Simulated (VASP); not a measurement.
# ZnCl (P1) in VASP: single point with r2SCAN

Aim: the single point of ZnCl with r2SCAN.

All numbers are computed with VASP 6.6.1; they aren't measurements. Logs are shortened: lines on timing, memory, paths and dates and some standing lists are left out, and cuts for length are marked.

**1. The structure**

The typed cell holds 2 atoms: a = 3.525 Å, b = 3.538 Å, c = 3.533 Å, α = 90.70°, β = 90.57°, γ = 89.11°.

The cell was built by a generator and needn't be a form met in nature.

**2. Single point, r2SCAN**

The input, POSCAR:

```
ZnCl
1.0
    3.5245321700      0.0273827400     -0.0176057700
    0.0273827400      3.5381844200     -0.0215532800
   -0.0176057700     -0.0215532800      3.5331775600
Zn Cl
1 1
Direct
    0.4838760000      0.5201580000      0.4822960000
    0.0144960000      0.0111300000      0.9968800000
```

The input, INCAR.step1:

```
SYSTEM = ZnCl
PREC = Accurate
ENCUT = 520
ISMEAR = -5
SIGMA = 0.0116
LREAL = .False.
LASPH = .True.
NELM = 100
GGA = PE
ALGO = Normal
EDIFF = 1E-4
LWAVE = .True.
LCHARG = .False.
```

The input, INCAR.step2:

```
SYSTEM = ZnCl
PREC = Accurate
ENCUT = 520
EDIFF = 1E-6
ISMEAR = -1
SIGMA = 0.0116
LREAL = .False.
LASPH = .True.
NELM = 100
ALGO = Normal
ISIF = 2
LWAVE = .False.
LCHARG = .False.
METAGGA = R2SCAN
LMIXTAU = .True.
LORBIT = 11
ISTART = 1
```

The input, KPOINTS:

```
Automatic mesh
0
Gamma
  5 5 5
  0 0.5 0.5
```

Potentials or basis: VASP PAW PBE potentials, release 64 (Zn, Cl).

Run with:

```sh
> cat potpaw_PBE.64/Zn/POTCAR potpaw_PBE.64/Cl/POTCAR > POTCAR
> cp INCAR.step1 INCAR
> mpirun -np 1 vasp_std > vasp.out
> cp INCAR.step2 INCAR
> mpirun -np 1 vasp_std > vasp.out
```

OUTCAR:

```text
SYSTEM = ZnCl
   PREC = Accurate
   ENCUT = 520
   EDIFF = 1E-6
   ISMEAR = -1
   LREAL = .False.
   LASPH = .True.
   NELM = 100
   ISIF = 2
   METAGGA = R2SCAN
   LORBIT = 11
   ISTART = 1

 ion  position               nearest neighbor table
   1  0.484  0.520  0.482-
   2  0.014  0.011  0.997-

  LATTYP: Found a triclinic cell.
 ALAT       =     7.9168839682
 B/A-ratio  =     1.0024823799
 C/A-ratio  =     1.3304282716
 COS(alpha) =     0.0003671493
 COS(beta)  =     0.5919167533
 COS(gamma) =     0.8034627463

  Lattice vectors:

 A1 = (   7.0666701100,   0.0763187600,  -3.5683891000)
 A2 = (   7.0764470800,   3.5929499000,  -0.0567648200)
 A3 = (   3.5049782300,  -7.0058795400,  -7.0408543300)

Analysis of symmetry for initial positions (statically):
=====================================================================
 Subroutine PRICEL returns:
 Original cell was already a primitive cell.

 Routine SETGRP: Setting up the symmetry group for a
 triclinic supercell.

 Subroutine GETGRP returns: Found  1 space group operations
 (whereof  1 operations were pure point group operations)
 out of a pool of  2 trial point group operations.

The static configuration has the point symmetry C_1 .

Analysis of symmetry for dynamics (positions and initial velocities):
=====================================================================
 Subroutine PRICEL returns:
 Original cell was already a primitive cell.

 Routine SETGRP: Setting up the symmetry group for a
 triclinic supercell.

 Subroutine GETGRP returns: Found  1 space group operations
 (whereof  1 operations were pure point group operations)
 out of a pool of  2 trial point group operations.

The dynamic configuration has the point symmetry C_1 .

 Subroutine INISYM returns: Found  1 space group operations
 (whereof  1 operations are pure point group operations),
 and found     1 'primitive' translations

----------------------------------------------------------------------------------------

                                     Primitive cell

  volume of cell :      44.0549

  direct lattice vectors                    reciprocal lattice vectors
     3.524532170  0.027382740 -0.017605770     0.283749590 -0.002187465  0.001400576
     0.027382740  3.538184420 -0.021553280    -0.002187465  0.282658197  0.001713387
    -0.017605770 -0.021553280  3.533177560     0.001400576  0.001713387  0.283048777

  length of vectors
     3.524682510  3.538356023  3.533287163     0.283761478  0.282671854  0.283057428

  position of ions in fractional coordinates (direct lattice)
     0.483876000  0.520158000  0.482296000
     0.014496000  0.011130000  0.996880000

  ion indices of the primitive-cell ions
   primitive index   ion index
                 1           1
                 2           2

----------------------------------------------------------------------------------------

 KPOINTS: Automatic mesh

Automatic generation of k-mesh.
 Grid dimensions read from file:
 generate k-points for:    5    5    5

 Generating k-lattice:

  Cartesian coordinates                     Fractional coordinates (reciprocal lattice)
     0.056749918 -0.000437493  0.000280115     0.200000000 -0.000000000  0.000000000
    -0.000437493  0.056531639  0.000342677    -0.000000000  0.200000000 -0.000000000
     0.000280115  0.000342677  0.056609755     0.000000000  0.000000000  0.200000000

  Length of vectors
     0.056752296  0.056534371  0.056611486

  Shift w.r.t. Gamma in fractional coordinates (k-lattice)
     0.000000000  0.500000000  0.500000000

 Subroutine IBZKPT returns following result:
 ===========================================

 Found     63 irreducible k-points:

 Following reciprocal coordinates:
            Coordinates               Weight
  0.000000  0.100000  0.100000      2.000000
  0.200000  0.100000  0.100000      2.000000
  0.400000  0.100000  0.100000      2.000000
 -0.400000  0.100000  0.100000      2.000000
 -0.200000  0.100000  0.100000      2.000000
  0.000000  0.300000  0.100000      2.000000
[... 16 lines left out ...]
  0.400000 -0.100000  0.100000      2.000000
 -0.400000 -0.100000  0.100000      2.000000
 [... further k-points ...]
   k-points           NKPTS =     63   k-points in BZ     NKDIM =     63   number of bands    NBANDS=     13
   number of dos      NEDOS =    301   number of ions     NIONS =      2
   total plane-waves  NPLWV =  21952
   dimension x,y,z NGX =    28 NGY =   28 NGZ =   28
   dimension x,y,z NGXF=    56 NGYF=   56 NGZF=   56
   ions per type =               1   1
   NGX,Y,Z   is equivalent  to a cutoff of  13.21, 13.16, 13.17 a.u.
   NGXF,Y,Z  is equivalent  to a cutoff of  26.41, 26.31, 26.35 a.u.
 SYSTEM =  ZnCl
   PREC   = accura    normal or accurate (medium, high low for compatibility)
   ISTART =      1    job   : 0-new  1-cont  2-samecut
   ICHARG =      0    charge: 1-file 2-atom 10-const
   ISPIN  =      1    spin polarized calculation?
   LNONCOLLINEAR =      F non collinear calculations
   LSORBIT =      F    spin-orbit coupling
   LASPH  =      T    aspherical Exc in radial PAW
   ENCUT  =  520.0 eV  38.22 Ry    6.18 a.u.   6.55  6.58  6.57*2*pi/ulx,y,z
   NELM   =    100;   NELMIN=  2; NELMDL=  0     # of ELM steps
   EDIFF  = 0.1E-05   stopping-criterion for ELM
   LREAL  =      F    real-space projection
   EDIFFG = 0.1E-04   stopping-criterion for IOM
   NSW    =      0    number of steps for IOM
   IBRION =     -1    ionic relax: 0-MD 1-quasi-New 2-CG
   NFREE  =      0    steps in history (QN), initial steepest desc. (CG)
   ISIF   =      2    stress and relaxation
   ISYM   =      2    0-nonsym 1-usesym 2-fastsym
   POTIM  = 0.5000    time-step for ionic-motion
   TEBEG  =    0.0;   TEEND  =   0.0 temperature during run
   PSTRESS=    0.0 pullay stress
   NELECT =      19.0000    total number of electrons
   NUPDOWN=      -1.0000    fix difference up-down
   EMIN   =  10.00;   EMAX   =-10.00  energy-range for DOS
   EFERMI =   0.00;   METHOD = LEGACY
   ISMEAR =    -1;   SIGMA  =   0.01  broadening in eV -4-tet -1-fermi 0-gaus
   EFERMI_NEDOS =   21; number of points for ismear=-14 and -15
   IALGO  =     38    algorithm
   IMIX   =      4    mixing-type and parameters
     AMIX     =   0.40;   BMIX     =  1.00
     AMIX_MAG =   1.60;   BMIX_MAG =  1.00
  volume/ion in A,a.u.               =      22.03       148.65
  Fermi-wavevector in a.u.,A,eV,Ry     =   1.236881  2.337366 20.815201  1.529874
  Thomas-Fermi vector in A             =   2.371471
   LORBIT       =     11    0 simple, 1 ext, 2 COOP (PROOUT), +10 PAW based schemes
   METAGGA = R2SCAN    functional components
   LHFCALC =     F    Hartree Fock is set to
   AEXX    =    0.0000 exact exchange contribution
   IVDW    =     0    specifies the selected vdW correction
   LEPSILON=     F    determine dielectric tensor
   LRPA    =     F    only Hartree local field effects (RPA)
 non-spin polarized calculation
  energy-cutoff  :      520.00
  volume of cell :       44.05
 maximum number of plane-waves:      1203
 NGX is ok and might be reduce to    28
   NGX = 13   NGY = 13   NGZ = 13

 number of electron      19.0000016 magnetization

 Free energy of the ion-electron system (eV)
  ---------------------------------------------------
  ext. energy  EPLUGINS =         0.00000000
  ---------------------------------------------------
  free energy    TOTEN  =       -15.14115688 eV

  energy without entropy =      -15.13960327  energy(sigma->0) =      -15.14038007

 E-fermi :   2.0315     XC(G=0):  -9.9336

 val. band max:        2.0273870117   @ k =   0.4000  -0.3000   0.1000
 cond. band min:       2.0432175252   @ k =   0.0000   0.1000   0.3000
 fundamental gap:      0.0158305135
 Fermi energy:         2.0314623753

 k-point     1 :       0.0000    0.1000    0.1000
  band No.  band energies     occupation
      1     -14.5717      2.00000
      2      -5.0436      2.00000
      3      -5.0312      2.00000
      4      -4.8922      2.00000
      5      -4.8820      2.00000
      6      -4.8745      2.00000
      7      -2.2242      2.00000
      8      -1.4663      2.00000
      9      -1.1381      2.00000
     10       0.5254      2.00000
     11       8.8061      0.00000
     12       8.8740      0.00000
     13      10.5183      0.00000

 k-point     2 :       0.2000    0.1000    0.1000
  band No.  band energies     occupation
      1     -14.4551      2.00000
      2      -5.0241      2.00000
      3      -5.0161      2.00000
      4      -4.9181      2.00000
      5      -4.9155      2.00000
      6      -4.8807      2.00000
      7      -2.8195      2.00000
      8      -1.5567      2.00000
      9      -1.2785      2.00000
     10       1.5172      2.00000
     11       7.9062      0.00000
     12       8.8218      0.00000
     13       9.6787      0.00000

 k-point     3 :       0.4000    0.1000    0.1000
  band No.  band energies     occupation
      1     -14.2513      2.00000
      2      -5.0632      2.00000
      3      -5.0107      2.00000
      4      -4.9826      2.00000
      5      -4.9456      2.00000
      6      -4.8719      2.00000
      7      -3.8622      2.00000
      8      -1.2680      2.00000
      9      -0.9731      2.00000
     10       2.7280      0.00000
     11       5.5804      0.00000
     12       8.3688      0.00000
     13       9.7171      0.00000

 k-point     4 :      -0.4000    0.1000    0.1000
  band No.  band energies     occupation
      1     -14.2507      2.00000
      2      -5.0640      2.00000
      3      -5.0118      2.00000
      4      -4.9812      2.00000
      5      -4.9465      2.00000
      6      -4.8721      2.00000
      7      -3.8658      2.00000
      8      -1.2693      2.00000
      9      -0.9744      2.00000
     10       2.7452      0.00000
     11       5.5791      0.00000
     12       8.3693      0.00000
     13       9.6971      0.00000

 k-point     5 :      -0.2000    0.1000    0.1000
  band No.  band energies     occupation
      1     -14.4542      2.00000
      2      -5.0248      2.00000
      3      -5.0164      2.00000
      4      -4.9181      2.00000
      5      -4.9158      2.00000
      6      -4.8807      2.00000
      7      -2.8361      2.00000
      8      -1.5476      2.00000
      9      -1.2814      2.00000
     10       1.5356      2.00000
     11       7.9080      0.00000
     12       8.8203      0.00000
     13       9.6602      0.00000
[... 257 lines left out ...]
 k-point    22 :       0.2000   -0.1000    0.1000
  band No.  band energies     occupation
      1     -14.4536      2.00000
      2      -5.0255      2.00000
      3      -5.0177      2.00000
      4      -4.9178      2.00000
      5      -4.9160      2.00000
      6      -4.8826      2.00000
      7      -2.8603      2.00000
      8      -1.4724      2.00000
      9      -1.3294      2.00000
     10       1.5449      2.00000
     11       7.9232      0.00000
     12       8.8518      0.00000
     13       9.5842      0.00000

 k-point    23 :       0.4000   -0.1000    0.1000
  band No.  band energies     occupation
      1     -14.2502      2.00000
      2      -5.0677      2.00000
      3      -5.0171      2.00000
      4      -4.9817      2.00000
      5      -4.9450      2.00000
      6      -4.8747      2.00000
      7      -3.8731      2.00000
      8      -1.2190      2.00000
      9      -1.0041      2.00000
     10       2.7833      0.00000
     11       5.5649      0.00000
     12       8.3246      0.00000
     13       9.7149      0.00000

 k-point    24 :      -0.4000   -0.1000    0.1000
  band No.  band energies     occupation
      1     -14.2528      2.00000
      2      -5.0611      2.00000
      3      -5.0090      2.00000
      4      -4.9903      2.00000
      5      -4.9423      2.00000
      6      -4.8740      2.00000
      7      -3.8573      2.00000
      8      -1.2206      2.00000
      9      -0.9964      2.00000
     10       2.7118      0.00000
     11       5.5719      0.00000
     12       8.3240      0.00000
     13       9.8288      0.00000

 [... further k-points ...]
[... 5 lines left out ...]
  --------------------------------------------------------------------------------------
  -------------------------------------------------------------------------------------
  Total       -1.1719976     -1.1904643     -1.1397677      0.0677067     -0.1652964     -0.0446450
  in kB      -42.6228767    -43.2944665    -41.4507489      2.4623369     -6.0114510     -1.6236365
  external PRESSURE =     -42.4560307 kB  Pullay stress =       0.0000000 kB

 VOLUME and BASIS-vectors are now :
 -----------------------------------------------------------------------------
  energy-cutoff  :      520.00
  volume of cell :       44.05
      direct lattice vectors                 reciprocal lattice vectors
     3.524532170  0.027382740 -0.017605770     0.283749590 -0.002187465  0.001400576
     0.027382740  3.538184420 -0.021553280    -0.002187465  0.282658197  0.001713387
    -0.017605770 -0.021553280  3.533177560     0.001400576  0.001713387  0.283048777

 POSITION                                       TOTAL-FORCE (eV/Angst)
 -----------------------------------------------------------------------------------
      1.71119      1.84327      1.68431        -0.084550      0.026098     -0.037147
      0.03385      0.01829      3.52166         0.084550     -0.026098      0.037147
 -----------------------------------------------------------------------------------
    total drift:                               -0.000496     -0.004109      0.008513

  FREE ENERGIE OF THE ION-ELECTRON SYSTEM (eV)
  ---------------------------------------------------
  free  energy   TOTEN  =       -15.1411568790 eV

  energy  without entropy=      -15.1396032707  energy(sigma->0) =      -15.14038007

 total charge

# of ion       s       p       d       tot
------------------------------------------
    1        0.611   0.095   9.782  10.489
    2        1.623   3.455   0.000   5.078
--------------------------------------------------
tot          2.234   3.550   9.782  15.567
```

It took 2.4 min on 1 thread of Intel Xeon Platinum 8375C at 2.90GHz (Ice Lake), shared host; peak memory 0.18 GiB.

What came out:

```
Free energy                                           : -15.1412 eV
Pressure                                              : -4.2 GPa
Largest force                                         : 0.096 eV/Å
Band gap on the k mesh                                : none (metal or under the smearing width)
Valence electrons inside the program's atomic spheres : Zn 10.49; Cl 5.08
```

Forces on the atoms (eV/Å):
```
Zn  -0.085  0.026 -0.037
Cl   0.085 -0.026  0.037
```

Caveat: the PAW data sets were made with another functional, which shifts forces and pressure a little; an odd number of electrons without spin polarisation forces a metal; a magnetic or distorted state may lie lower; tetrahedron occupations give inexact forces and stress in metals.
